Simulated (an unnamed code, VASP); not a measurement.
## Si27C26 (V_C): VASP beside the unnamed code

Aim: how closely do two programs agree when they are given the same cell, functional and k mesh? Of the first pair: The structure shown is the start of the unnamed-code relaxation below; VASP solves that cell, so the two are compared at the walk's first step.

Main program and level: unnamed code; plane waves, with VASP 6.6.1 beside it; r2SCAN.

**1. The starting structure**

The cell holds 53 atoms: 27 Si and 26 C. Its edges and angles: a = 9.242 Å, b = 9.242 Å, c = 9.242 Å, α = 60.0°, β = 60.0°, γ = 60.0°. It derives from SiC (SiC (F-43m)). Nearest the centre at fractional (0.417, 0.417, 0.417): Si14 at 1.84 Å, Si17 at 1.86 Å, Si15 at 1.89 Å, Si23 at 1.90 Å, C48 at 3.03 Å, C43 at 3.05 Å, C42 at 3.06 Å, C39 at 3.06 Å.

**2. The unnamed code: relaxation, r2SCAN**

The unnamed code runs on its PAW soft_1 files.

The two programs are compared at the cell with which this relaxation starts, whose forces are those of its first step.

File input.yaml:

```yaml
crystal:
  lattice:
    - [0.0, 6.53488873, 6.53488873]
    - [6.53488873, 0.0, 6.53488873]
    - [6.53488873, 6.53488873, 0.0]
  atoms:
    - { symbol: Si, position: [0.0, 0.0, 0.0] }
    - { symbol: C, position: [0.08333333, 0.08333333, 0.08333333] }
    - { symbol: Si, position: [0.0, 0.0, 0.33333333] }
    - { symbol: C, position: [0.08333333, 0.08333333, 0.41666667] }
    - { symbol: Si, position: [0.0, 0.0, 0.66666667] }
    - { symbol: C, position: [0.08333333, 0.08333333, 0.75] }
    - { symbol: Si, position: [0.0, 0.33333333, 0.0] }
    - { symbol: C, position: [0.08333333, 0.41666667, 0.08333333] }
    - { symbol: Si, position: [0.0, 0.33333333, 0.33333333] }
    - { symbol: C, position: [0.08333333, 0.41666667, 0.41666667] }
    - { symbol: Si, position: [0.0, 0.33333333, 0.66666667] }
    - { symbol: C, position: [0.08333333, 0.41666667, 0.75] }
    - { symbol: Si, position: [0.0, 0.66666667, 0.0] }
    - { symbol: C, position: [0.08333333, 0.75, 0.08333333] }
    - { symbol: Si, position: [0.0, 0.66666667, 0.33333333] }
    - { symbol: C, position: [0.08333333, 0.75, 0.41666667] }
    - { symbol: Si, position: [0.0, 0.66666667, 0.66666667] }
    - { symbol: C, position: [0.08333333, 0.75, 0.75] }
    - { symbol: Si, position: [0.33333333, 0.0, 0.0] }
    - { symbol: C, position: [0.41666667, 0.08333333, 0.08333333] }
    - { symbol: Si, position: [0.33333333, 0.0, 0.33333333] }
    - { symbol: C, position: [0.41666667, 0.08333333, 0.41666667] }
    - { symbol: Si, position: [0.33333333, 0.0, 0.66666667] }
    - { symbol: C, position: [0.41666667, 0.08333333, 0.75] }
    - { symbol: Si, position: [0.33333333, 0.33333333, 0.0] }
    - { symbol: C, position: [0.41666667, 0.41666667, 0.08333333] }
    - { symbol: Si, position: [0.33333333, 0.33333333, 0.33333333] }
    - { symbol: Si, position: [0.33333333, 0.33333333, 0.66666667] }
    - { symbol: C, position: [0.41666667, 0.41666667, 0.75] }
    - { symbol: Si, position: [0.33333333, 0.66666667, 0.0] }
    - { symbol: C, position: [0.41666667, 0.75, 0.08333333] }
    - { symbol: Si, position: [0.33333333, 0.66666667, 0.33333333] }
    - { symbol: C, position: [0.41666667, 0.75, 0.41666667] }
    - { symbol: Si, position: [0.33333333, 0.66666667, 0.66666667] }
    - { symbol: C, position: [0.41666667, 0.75, 0.75] }
    - { symbol: Si, position: [0.66666667, 0.0, 0.0] }
    - { symbol: C, position: [0.75, 0.08333333, 0.08333333] }
    - { symbol: Si, position: [0.66666667, 0.0, 0.33333333] }
    - { symbol: C, position: [0.75, 0.08333333, 0.41666667] }
    - { symbol: Si, position: [0.66666667, 0.0, 0.66666667] }
    - { symbol: C, position: [0.75, 0.08333333, 0.75] }
    - { symbol: Si, position: [0.66666667, 0.33333333, 0.0] }
    - { symbol: C, position: [0.75, 0.41666667, 0.08333333] }
    - { symbol: Si, position: [0.66666667, 0.33333333, 0.33333333] }
    - { symbol: C, position: [0.75, 0.41666667, 0.41666667] }
    - { symbol: Si, position: [0.66666667, 0.33333333, 0.66666667] }
    - { symbol: C, position: [0.75, 0.41666667, 0.75] }
    - { symbol: Si, position: [0.66666667, 0.66666667, 0.0] }
    - { symbol: C, position: [0.75, 0.75, 0.08333333] }
    - { symbol: Si, position: [0.66666667, 0.66666667, 0.33333333] }
    - { symbol: C, position: [0.75, 0.75, 0.41666667] }
    - { symbol: Si, position: [0.66666667, 0.66666667, 0.66666667] }
    - { symbol: C, position: [0.75, 0.75, 0.75] }
  host:
    repeats: [3, 3, 3]
    atoms:
      - { symbol: Si, position: [0.0, 0.0, 0.0] }
      - { symbol: C, position: [0.25, 0.25, 0.25] }
basis:
  ecutwfc: 500
  xc_grid: 2
hamiltonian:
  xc: r2scan
  pseudopotentials: { kind: paw, paw: { folder: soft_1 } }
kpoints:
  mp_grid: { grid: [2, 2, 2], shift: [0.5, 0.5, 0.5] }
scf:
  occupations: { method: fixed }
  max_iter: 100
output:
  forces: true
  charged_corrections:
    epsilon: 7.06
    static_epsilon: 10.43
    defect_position: [0.416667, 0.416667, 0.416667]
relax:
  f_tol: 0.02
  max_steps: 80
  random_displacement: { amplitude: 0.05, seed: 213 }
checkpoint:
  write: "../q0.relax.run"
  compress: false
  write_wavefunctions: true
  write_every: 100000
```

Launch:

```console
dft run input.yaml --threads 4 --pin off --max-ram 7536MiB --backend cpu --events-out ev --progress --plain --runs-dir out
```

Numbers of over 12 decimals in the logs are rounded to 6 here.

Output:

```text
Engine: dft, x86_64-unknown-linux-gnu
Pseudopotentials: kind: paw
Pseudopotential: Si, paw, valence charge 4, recommended cutoff 500 eV (meta_gga), soft_1/Si.paw
Pseudopotential: C, paw, valence charge 4, recommended cutoff 500 eV (meta_gga), soft_1/C.paw
Functional definition: r2SCAN
  parameter k0 = 0.174
  parameter k1 = 0.065
  parameter a1 = 4.9479
  exchange = r2scan_x(k0 = k0, k1 = k1, a1 = a1)
  correlation = r2scan_c
Crystal: 53 atoms, lattice volume = 558.142 Å³
Basis set: ecut = 500 eV, 14163 PW (Γ), exchange–correlation on 144×144×144 points (8 copies of the dense FFT grid, shifted against one another)
Bands: 159, of which v1, the nominal top of the filled ones, is band 106 counted from 1 (105 counted from 0)
Symmetry: 1 space group operations
k-points: 4 of 8 (time reversal used)
Non-local potential: Si, projectors of the file, l = 0: 2, l = 1: 2, l = 2: 1
Non-local potential: C, projectors of the file, l = 0: 2, l = 1: 2, l = 2: 1
PAW form: soft (Blöchl's): semilocal exchange-correlation on the pseudo side does not see the compensation charge
PAW frozen core: Si, regenerated for the run's functional (the file was generated under x = pbe(κ = 0.804, μ = 0.219515), c = pbe(β = 0.066725))
PAW frozen core: C, regenerated for the run's functional (the file was generated under x = pbe(κ = 0.804, μ = 0.219515), c = pbe(β = 0.066725))
PAW one-centre angular grid: Si, 302 points (default); XC on 160 Gauss nodes
PAW one-centre angular grid: C, 302 points (default); XC on 219 of its mesh's 2255 points in the sphere
Initial density: superposition of atomic densities (chi_scale 0.1, normalization cell, long waves kept (reshape's long-wave potential 0.09 eV rms))
Initial wavefunctions: pseudopotential atomic-orbital guess
Functional: x = r2scan, c = r2scan; τ floored in thin density (d = 2e-4 eV/Å³)
SCF iter   1: F=—  HF=-23835.825627 eV  |F-HF|=—  |Δ(HF+E_count)|=         —  Δρ=1.30e-1  dr2=1.19e2  dr2_τ=1.34e1  ethr=3.10e-3  ⟨swp⟩=4.8  Hψ=2238  notcnv=0  defer=200
preconditioner: auto → Resta (q_TF=auto, 2.322 Å⁻¹)  ε∞=3.9  [insulator: Δε(μ)=0.210 eV  Ē_g=13.396 eV  n_scr=112 (ndim 8)  ℏωp=22.9 eV  f_vac=0.000  ε∞_Penn≈3.9]
SCF iter   2: F=—  HF=-23806.393866 eV  |F-HF|=—  |Δ(HF+E_count)|=    2.94e1  Δρ=4.78e-2  dr2=1.19e1  dr2_τ=1.37e0  ethr=3.10e-3  ⟨swp⟩=4.2  Hψ=1456  notcnv=0  defer=198
SCF iter   3: F=—  HF=-23807.066720 eV  |F-HF|=—  |Δ(HF+E_count)|=   6.73e-1  Δρ=1.86e-2  dr2=1.27e0  dr2_τ=4.12e-2  ethr=3.10e-3  ⟨swp⟩=3.0  Hψ=995  notcnv=0  defer=200
SCF iter   4: F=—  HF=-23807.329883 eV  |F-HF|=—  |Δ(HF+E_count)|=   2.63e-1  Δρ=1.63e-3  dr2=1.08e-2  dr2_τ=1.53e-3  ethr=5.97e-4  ⟨swp⟩=3.0  Hψ=888  notcnv=0  defer=201
SCF iter   5: F=—  HF=-23807.332417 eV  |F-HF|=—  |Δ(HF+E_count)|=   2.53e-3  Δρ=4.99e-4  dr2=1.61e-3  dr2_τ=1.86e-4  ethr=5.07e-6  ⟨swp⟩=2.5  Hψ=856  notcnv=0  defer=204
SCF iter   6: F=—  HF=-23807.332322 eV  |F-HF|=—  |Δ(HF+E_count)|=   9.53e-5  Δρ=1.42e-4  dr2=1.41e-4  dr2_τ=1.24e-5  ethr=7.59e-7  ⟨swp⟩=2.0  Hψ=962  notcnv=0  defer=204
SCF iter   7: F=-23807.332337 eV  HF=-23807.332337 eV  |F-HF|=1.42e-7  |Δ(HF+E_count)|=   1.57e-5  Δρ=3.40e-5  dr2=6.46e-6  dr2_τ=4.19e-7  ethr=4.72e-9  ⟨swp⟩=3.8  Hψ=2351  notcnv=0
SCF 1 converged in 7 iterations: F = -23807.332337 eV  dr2 = 6.46e-6
  greatest PAW one-centre occupation: 0.671 electrons in one spin orbital (limit 2), on the C atom at site 15 (counted from 0), in its partial waves of l = 0
relax step   1: F+E_penalty+E_count = -23807.33233741 eV  Δ(F+E_penalty+E_count) = +0.000e0 eV  max|allowed force component| = 2.078e0 eV/Å  Δτ_max = 0.0000 Å  (7 SCF iters, dr2 threshold 1.00e-5 eV, accepted)
Initial density: handed on by an earlier stage of this run
Initial wavefunctions: those handed on with the density
iter 1 solved again at ethr=1.56e-4 eV; its pass at ethr=3.10e-3 eV (dr2=3.30e-1 eV) is discarded
SCF iter   1: F=—  HF=-23808.708844 eV  |F-HF|=—  |Δ(HF+E_count)|=         —  Δρ=6.86e-3  dr2=3.42e-1  dr2_τ=2.74e-1  ethr=1.56e-4  ⟨swp⟩=1.0  Hψ=2100  notcnv=0  defer=204
preconditioner: auto → Resta (q_TF=auto, 2.322 Å⁻¹)  ε∞=4.3  [insulator: Δε(μ)=0.249 eV  Ē_g=12.592 eV  n_scr=112 (ndim 8)  ℏωp=22.9 eV  f_vac=0.000  ε∞_Penn≈4.3]
SCF iter   2: F=—  HF=-23808.671964 eV  |F-HF|=—  |Δ(HF+E_count)|=   3.69e-2  Δρ=3.63e-3  dr2=8.11e-2  dr2_τ=6.39e-4  ethr=1.56e-4  ⟨swp⟩=3.0  Hψ=792  notcnv=0  defer=204
SCF iter   3: F=—  HF=-23808.656052 eV  |F-HF|=—  |Δ(HF+E_count)|=   1.59e-2  Δρ=6.50e-4  dr2=1.96e-3  dr2_τ=2.39e-4  ethr=3.83e-5  ⟨swp⟩=3.0  Hψ=790  notcnv=0  defer=204
SCF iter   4: F=—  HF=-23808.656457 eV  |F-HF|=—  |Δ(HF+E_count)|=   4.05e-4  Δρ=1.99e-4  dr2=1.99e-4  dr2_τ=1.62e-5  ethr=9.26e-7  ⟨swp⟩=2.0  Hψ=902  notcnv=0  defer=204
[...]
k-point 2: bands = [... 102 lower, 8.4985, 8.6850, 8.8897, 10.5557, 11.4303, 11.5170, 11.9267, 12.8130, ... 49 higher]
  k-point 3: bands = [... 102 lower, 8.4985, 8.6850, 8.8898, 10.5558, 11.4293, 11.5172, 11.9273, 12.8132, ... 49 higher]
--- Relaxed structure (14 steps of the walk, 12 accepted, 0 SCFs on fresh bases) ---
  F+E_penalty+E_count = -23809.24073897 eV   max|allowed force component| = 1.605e-2 eV/Å
  atoms:
    - { symbol: Si, position: [-0.000718344, -0.00147613, 0.0013379] }
    - { symbol: C, position: [0.083239, 0.082488, 0.083616] }
    - { symbol: Si, position: [0.000727772, -1.2255807385059387e-6, 0.332598] }
    - { symbol: C, position: [0.083211, 0.082438, 0.416674] }
    - { symbol: Si, position: [-0.000684583, -0.001463, 0.666907] }
    - { symbol: C, position: [0.082023, 0.081253, 0.751445] }
    - { symbol: Si, position: [0.00048842, 0.332235, 0.000370991] }
    - { symbol: C, position: [0.083745, 0.416065, 0.083133] }
    - { symbol: Si, position: [0.000311656, 0.332269, 0.332999] }
    - { symbol: C, position: [0.077086, 0.415516, 0.420840] }
    - { symbol: Si, position: [-0.00620165, 0.331800, 0.670180] }
    - { symbol: C, position: [0.077437, 0.415730, 0.752122] }
    - { symbol: Si, position: [0.00133074, 0.666258, -0.000727472] }
    - { symbol: C, position: [0.084231, 0.748470, 0.084262] }
    - { symbol: Si, position: [0.00304865, 0.664801, 0.334054] }
    - { symbol: C, position: [0.095212, 0.742077, 0.414430] }
    - { symbol: Si, position: [0.00314516, 0.664873, 0.664187] }
    - { symbol: C, position: [0.084279, 0.748507, 0.749231] }
    - { symbol: Si, position: [0.332993, -0.000273933, 0.000381923] }
    - { symbol: C, position: [0.416824, 0.082977, 0.083153] }
    - { symbol: Si, position: [0.333041, -0.000460244, 0.333014] }
    - { symbol: C, position: [0.416312, 0.076270, 0.420850] }
    - { symbol: Si, position: [0.332568, -0.00698218, 0.670176] }
    - { symbol: C, position: [0.416473, 0.076718, 0.752094] }
    - { symbol: Si, position: [0.332594, 0.331827, 0.000693505] }
    - { symbol: C, position: [0.414453, 0.413675, 0.095416] }
    - { symbol: Si, position: [0.323474, 0.322676, 0.357946] }
    - { symbol: Si, position: [0.324215, 0.323499, 0.660141] }
    - { symbol: C, position: [0.414617, 0.413845, 0.742376] }
    - { symbol: Si, position: [0.333959, 0.663506, 0.00318704] }
    - { symbol: C, position: [0.420927, 0.751581, 0.077340] }
    - { symbol: Si, position: [0.358077, 0.660203, 0.324274] }
    - { symbol: C, position: [0.420938, 0.751782, 0.416374] }
    - { symbol: Si, position: [0.334049, 0.663605, 0.665464] }
    - { symbol: C, position: [0.416752, 0.743574, 0.753013] }
    - { symbol: Si, position: [0.667021, 0.000554229, -0.000710755] }
    - { symbol: C, position: [0.749236, 0.083460, 0.084259] }
    - { symbol: Si, position: [0.665577, 0.00226813, 0.334050] }
    - { symbol: C, position: [0.742822, 0.094471, 0.414434] }
    - { symbol: Si, position: [0.665628, 0.00238465, 0.664182] }
    - { symbol: C, position: [0.749278, 0.083503, 0.749237] }
    - { symbol: Si, position: [0.664300, 0.333164, 0.00319407] }
    - { symbol: C, position: [0.752344, 0.420156, 0.077334] }
    - { symbol: Si, position: [0.660929, 0.357338, 0.324263] }
    - { symbol: C, position: [0.752548, 0.420161, 0.416364] }
    - { symbol: Si, position: [0.664356, 0.333301, 0.665468] }
    - { symbol: C, position: [0.744345, 0.415984, 0.753002] }
    - { symbol: Si, position: [0.670279, 0.669505, -0.00615882] }
    - { symbol: C, position: [0.751458, 0.750682, 0.082110] }
    - { symbol: Si, position: [0.670273, 0.669507, 0.332676] }
    - { symbol: C, position: [0.752932, 0.752144, 0.416813] }
    - { symbol: Si, position: [0.666740, 0.665971, 0.666781] }
    - { symbol: C, position: [0.752972, 0.752203, 0.744378] }
```

It took 6 min on 4 threads of Intel Xeon Platinum 8175M at 2.50GHz (Skylake/Cascade Lake), shared host; peak memory 2.7 GiB.

In the SCF lines HF is the Harris–Foulkes energy and dr2 the Hartree energy of the density residual, in eV; the loop may stop once dr2 is under the threshold and the program's other checks hold. Hψ counts applications of the Hamiltonian.

(Part 1 of 2 ends here.)

[Lines on the potential files, build, host, timing and source positions are cut from VASP's logs without a mark.]

[Logs are printed without paths, hosts, clocks, repeated set-up lines and the standing remarks that a program may print on its own settings, such as how far it seeks lower states.]

[Hosts, paths, dates, database ids (printed as entryN), source tags and the programs' standing remarks are cut or masked in the printed files.]

[VASP runs that did not converge can be left out without a line of their own.]
